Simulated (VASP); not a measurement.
These are PBE GGA, VASP's PBE PAW potentials (set 64) (plane waves; VASP) values and carry that method's errors.

Input for VASP

KPOINTS:
```
Automatic mesh
0
Gamma
3 3 1
0 0 0
```

POSCAR:
```
Sb in layer 6 of a Ge(100) film
1
    8.1458700000     0.0000000000     0.0000000000
    0.0000000000     8.1458700000     0.0000000000
    0.0000000000     0.0000000000    31.3220000000
Ge Sb H
43 1 16
Direct
  0.9987328650   0.0000185827   0.2690582205
  0.2497996494   0.9999050994   0.3136321832
  0.2499815909   0.2492743260   0.3600126079
  0.9997585047   0.2530563141   0.4059558619
  0.9867815367   0.9998517858   0.4505557174
  0.2503632498   0.2673406346   0.5503276071
  0.9956601151   0.2524196251   0.5943887624
  0.9981988412   0.0000731144   0.6395745850
  0.2484435890   0.0000675872   0.6854080475
  0.2498263858   0.2499250270   0.7302611252
  0.0002791864   0.5000693841   0.2688009465
  0.2496582747   0.4999321233   0.3140187962
  0.2501124927   0.7505369270   0.3599708850
  0.9998473032   0.7467610711   0.4058975579
  0.9989296891   0.5000318175   0.4532686903
  0.2499826664   0.4999337152   0.4988650514
  0.2503427975   0.7327467895   0.5502465895
  0.9957942446   0.7480362902   0.5943393525
  0.9980302003   0.5003428146   0.6410676088
  0.2504481510   0.5000946526   0.6858127102
  0.2497641815   0.7501831540   0.7302392948
  0.5005911794   0.9998290606   0.2689642086
  0.7498380468   0.0000305984   0.3142790295
  0.7501773004   0.2518392124   0.3597993269
  0.5006432148   0.2535570953   0.4058454087
  0.5180568969   0.9999767702   0.4501850458
  0.7519471091   0.9999503523   0.5013383610
  0.7502388619   0.2530088981   0.5466304856
  0.5046180777   0.2528828162   0.5943871199
  0.4987489606   0.0001012304   0.6394202238
  0.7481022083   0.0000867974   0.6857701581
  0.7496621116   0.2480231367   0.7315585729
  0.4991477059   0.4999380442   0.2688564177
  0.7499685732   0.5000216684   0.3134105757
  0.7502469486   0.7483168996   0.3597977802
  0.5006962822   0.7465371847   0.4058255434
  0.5013969255   0.4999680968   0.4533323269
  0.7503519504   0.4997692055   0.4996877165
  0.7502985859   0.7469100996   0.5465808036
  0.5045642509   0.7477422242   0.5942540179
  0.5027208491   0.5006127668   0.6410559845
  0.7503155013   0.5003205429   0.6876972310
  0.7497012777   0.7523674220   0.7316219628
  0.2531498799   0.0000708051   0.5006076137
  0.9991092172   0.1511945616   0.2389142254
  0.9990062921   0.8486655960   0.2389150373
  0.4005149388   0.2492717275   0.7606154951
  0.0991808623   0.2497414236   0.7606032112
  0.0025358699   0.6505867220   0.2383825082
  0.0025110173   0.3492951581   0.2384111792
  0.4004317843   0.7506459999   0.7605936923
  0.0991045517   0.7502797994   0.7605888828
  0.5004551859   0.1513982625   0.2388586575
  0.5005275949   0.8485190039   0.2388336133
  0.9010923113   0.2461925824   0.7616357772
  0.5987322132   0.2471326762   0.7618152897
  0.4973674843   0.6506500536   0.2384968063
  0.4974183856   0.3492358514   0.2384537843
  0.9010799815   0.7541145960   0.7617010292
  0.5986970965   0.7530692232   0.7618496949
```

INCAR:
```
LORBIT  =  11   # lm-projected
NELMIN  =  4
IDIPOL  =  3
PREC  =  Normal
NELM  =  100   # most electronic steps
SIGMA  =  0.05
SYSTEM  =  Sb in layer 6 of a Ge(100) film
LVHAR  =  .TRUE.
ISMEAR  =  0
ENCUT  =  450   # plane-wave cut-off (eV)
LREAL  =  Auto   # projection in real space or not
LCHARG  =  .FALSE.
ALGO  =  Normal   # blocked Davidson
ISPIN  =  2   # spin-polarised
LMAXMIX  =  4   # l cut-off of mixed one-centre charges
GGA  =  PE
EDIFF  =  1E-6
NUPDOWN  =  1
MAGMOM  =  60*0.0167
LDIPOL  =  .TRUE.
LWAVE  =  .FALSE.
SYMPREC  =  1E-4
DIPOL  =  0.5 0.5 0.5
LASPH  =  .TRUE.
```

POTCAR, in this order: Ge Sb H (PBE.64 set). Program: vasp_std. Read from the step before: WAVECAR.

The resulting files:

### OSZICAR
```
       N       E                     dE             d eps       ncg     rms          rms(c)
DAV:   1    -0.245269874843E+03   -0.24527E+03   -0.92401E-04  3808   0.263E-01    0.408E-02
DAV:   2    -0.245269867863E+03    0.69806E-05   -0.34170E-03  4024   0.494E-01    0.495E-02
DAV:   3    -0.245269036874E+03    0.83099E-03   -0.71273E-04  3496   0.243E-01    0.492E-03
DAV:   4    -0.245269041793E+03   -0.49190E-05   -0.59067E-05  3344   0.140E-02    0.393E-03
DAV:   5    -0.245269041891E+03   -0.98215E-07   -0.37082E-06  2688   0.387E-03
   1 F= -.24526904E+03 E0= -.24526855E+03  d E =-.988891E-03  mag=     1.0000
```

### OUTCAR
```
------------------------ aborting loop because EDIFF is reached ----------------------------------------
  FORCE on cell =-STRESS in cart. coord.  units (eV):
  Direction    XX          YY          ZZ          XY          YZ          ZX
  --------------------------------------------------------------------------------------
  Total       16.8409821     16.9110914      1.1477746      0.0335649     -0.0156276     -0.1032839
  in kB       12.9823574     13.0364032      0.8847952      0.0258744     -0.0120470     -0.0796193
  external PRESSURE =       8.9678519 kB  Pullay stress =       0.0000000 kB
  volume of cell :     2078.38
      direct lattice vectors                 reciprocal lattice vectors
     8.145870000  0.000000000  0.000000000     0.122761596  0.000000000  0.000000000
     0.000000000  8.145870000  0.000000000     0.000000000  0.122761596  0.000000000
     0.000000000  0.000000000 31.322000000     0.000000000  0.000000000  0.031926441
 POSITION                                       TOTAL-FORCE (eV/Angst)
 -----------------------------------------------------------------------------------
      8.13555      0.00015      8.42744         0.036796     -0.013610     -0.007652
      2.03484      8.14510      9.82359         0.011268     -0.001316      0.022176
      2.03632      2.03056     11.27631        -0.002463     -0.001360     -0.007390
      8.14390      2.06136     12.71535         0.001716      0.007773     -0.003982
      8.03819      8.14466     14.11231         0.015460     -0.001201      0.003345
      2.03943      2.17772     17.23736        -0.003768     -0.019717      0.008756
      8.11052      2.05618     18.61744        -0.001464     -0.015825      0.003457
      8.13120      0.00060     20.03276        -0.003379      0.005080      0.024713
      2.02379      0.00055     21.46835        -0.005010     -0.004472     -0.032188
      2.03505      2.03586     22.87324        -0.004942     -0.018579      0.008230
      0.00227      4.07350      8.41938         0.014293     -0.024209     -0.038440
      2.03368      4.07238      9.83570        -0.003144     -0.008234      0.042966
      2.03738      6.11378     11.27501        -0.002127      0.001946     -0.004189
      8.14463      6.08302     12.71352         0.001862     -0.000450     -0.000682
      8.13715      4.07319     14.19728        -0.006205     -0.003869     -0.010381
      2.03633      4.07240     15.62545         0.002868     -0.003189      0.017441
      2.03926      5.96886     17.23482        -0.003125      0.011341     -0.002490
      8.11161      6.09341     18.61590        -0.004490      0.010153      0.002296
      8.12982      4.07573     20.07952        -0.002842      0.001741     -0.013634
      2.04012      4.07371     21.48103        -0.001697     -0.001364     -0.012422
      2.03455      6.11089     22.87256        -0.002486      0.016228      0.015799
      4.07775      8.14448      8.42450        -0.011113      0.018209     -0.008545
      6.10808      0.00025      9.84385        -0.020799      0.004447      0.003538
      6.11085      2.05145     11.26963         0.003875     -0.001551     -0.012656
      4.07817      2.06544     12.71189         0.002467     -0.001183     -0.019257
      4.22002      8.14568     14.10070        -0.003293      0.003533     -0.000619
      6.12526      8.14547     15.70292         0.000605      0.000126      0.003771
      6.11135      2.06098     17.12156         0.001218     -0.007753      0.006501
      4.11055      2.05995     18.61739        -0.004774     -0.023668     -0.000773
      4.06274      0.00082     20.02792        -0.004881      0.006004      0.015723
      6.09394      0.00071     21.47969         0.008331      0.005548      0.000629
      6.10665      2.02036     22.91388         0.001175     -0.018650      0.027570
      4.06599      4.07243      8.42112         0.000250      0.000545     -0.028906
      6.10915      4.07311      9.81665         0.001676     -0.000994     -0.012026
      6.11141      6.09569     11.26959         0.003226     -0.000043     -0.018322
      4.07861      6.08119     12.71127         0.000292     -0.013232     -0.009865
      4.08431      4.07268     14.19928         0.009287      0.007884     -0.013268
      6.11227      4.07105     15.65122        -0.001314      0.010631     -0.015523
      6.11183      6.08423     17.12000        -0.003962      0.001862      0.008770
      4.11011      6.09101     18.61322        -0.006639      0.019786      0.006909
      4.09510      4.07793     20.07916         0.007404     -0.004883     -0.004992
      6.11197      4.07555     21.54005        -0.003341      0.009504      0.003022
      6.10697      6.12869     22.91586        -0.006868      0.018643      0.027271
      2.06213      0.00058     15.68003         0.024335     -0.001811     -0.022250
      8.13861      1.23161      7.48327        -0.005675     -0.002950     -0.013005
      8.13778      6.91312      7.48330        -0.005938      0.017737     -0.003236
      3.26254      2.03054     23.82400        -0.005734     -0.006556     -0.007630
      0.80791      2.03436     23.82361        -0.004740      0.003309     -0.000194
      0.02066      5.29959      7.46662        -0.008569      0.000690      0.003157
      0.02045      2.84531      7.46751        -0.008899      0.013053      0.012381
      3.26187      6.11466     23.82332        -0.003874      0.008638     -0.005855
      0.80729      6.11168     23.82316        -0.000933     -0.001445     -0.001812
      4.07664      1.23327      7.48153         0.001642     -0.026943      0.000408
      4.07723      6.91193      7.48075         0.001713      0.013325     -0.009391
      7.34018      2.00545     23.85596        -0.007377     -0.012447      0.013937
      4.87719      2.01311     23.86158         0.005073     -0.005126      0.015366
      4.05149      5.30011      7.47020         0.004565     -0.002880      0.001457
      4.05191      2.84483      7.46885         0.004922      0.010642      0.008720
      7.34008      6.14292     23.85800        -0.004546      0.014169      0.016953
      4.87691      6.13440     23.86266         0.004089      0.006964      0.016312
 -----------------------------------------------------------------------------------
    total drift:                                0.118821     -0.007801      0.037084
  FREE ENERGIE OF THE ION-ELECTRON SYSTEM (eV)
  ---------------------------------------------------
  free  energy   TOTEN  =      -245.2690418910 eV

  energy  without entropy=     -245.2680529998  energy(sigma->0) =     -245.26854745

 total charge

# of ion       s       p       d       tot
------------------------------------------
    1        1.104   1.365   0.081   2.549
    2        1.124   1.233   0.053   2.410
    3        1.133   1.206   0.055   2.394
    4        1.137   1.205   0.055   2.397
    5        1.149   1.186   0.055   2.390
    6        1.150   1.185   0.055   2.390
    7        1.137   1.206   0.055   2.397
    8        1.133   1.208   0.055   2.396
    9        1.123   1.236   0.054   2.413
   10        1.104   1.368   0.081   2.552
   11        1.104   1.363   0.081   2.548
   12        1.125   1.233   0.053   2.411
   13        1.133   1.207   0.055   2.395
   14        1.137   1.206   0.055   2.397
   15        1.140   1.201   0.054   2.396
   16        1.145   1.203   0.056   2.404
   17        1.150   1.186   0.055   2.391
   18        1.137   1.206   0.055   2.398
   19        1.134   1.213   0.056   2.402
   20        1.124   1.243   0.055   2.421
   21        1.104   1.368   0.081   2.553
   22        1.104   1.363   0.081   2.547
   23        1.124   1.233   0.053   2.411
   24        1.134   1.210   0.055   2.399
...
```
(Selected blocks of OUTCAR.)

This is a single-point run: the electronic steps converged and the atoms were not moved. Forces of up to 0.048 eV/Å remain, so the geometry is not fully relaxed.

The cell is a thin slab with vacuum, built from Ge (diamond).
